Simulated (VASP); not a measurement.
A convergence study with VASP on SrTiO3 (cubic perovskite): one setting is varied, all else stays as given below, so the limit is that of these other settings. ε∞ is the independent-particle value.

```
SrTiO3
1.0
    3.90500     0.00000     0.00000
    0.00000     3.90500     0.00000
    0.00000     0.00000     3.90500
Sr Ti O
1 1 3
Cartesian
  0.00000   0.00000   0.00000
  1.95250   1.95250   1.95250
  1.95250   0.00000   1.95250
  0.00000   1.95250   1.95250
  1.95250   1.95250   0.00000
```

These are PBEsol GGA, VASP's PBE PAW potentials (set 64) (plane waves; VASP) values and carry that method's errors. The tightest run used: 700 eV cut-off, 4×4×4 Γ-centred mesh, Gaussian smearing of 0.050 eV, potentials Sr_sv Ti_sv O.

```tsv
setting	mean ε∞	bands
NBANDS = 21	2.77	21
NBANDS = 22	3.38	22
NBANDS = 24	5.16	24
NBANDS = 28	6.23	28
```

Problem. These are the cheaper rows. Estimate the results at NBANDS = 148, and how far the last row shown lies from them.

Solution. 
```json
[
 {"quantity": "mean ε∞", "tightest run": "7.13", "last row shown is off by": "-0.90"}
]
```

The compound is SrTiO3 in the cubic perovskite structure, the ideal cubic form; the compound is cubic at room temperature and distorts at low temperature. The cell was not relaxed at this level.
